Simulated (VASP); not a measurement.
Computed with PBEsol GGA, VASP's PBE PAW potentials (set 64) (plane waves; VASP 6.6.1). Each cell was relaxed at this level, without spin-orbit coupling.

### Question
Which of these comes out without a gap?
A. TiS2, P-3m1 (164)
B. CaCl2, Pnnm (58)
C. C, Fd-3m (227)
D. SnSe2, P-3m1 (164)

### Answer
A, TiS2, P-3m1 (164). The others have gaps of 4.03 eV (C, Fd-3m (227)), 5.34 eV (CaCl2, Pnnm (58)), 0.59 eV (SnSe2, P-3m1 (164)).
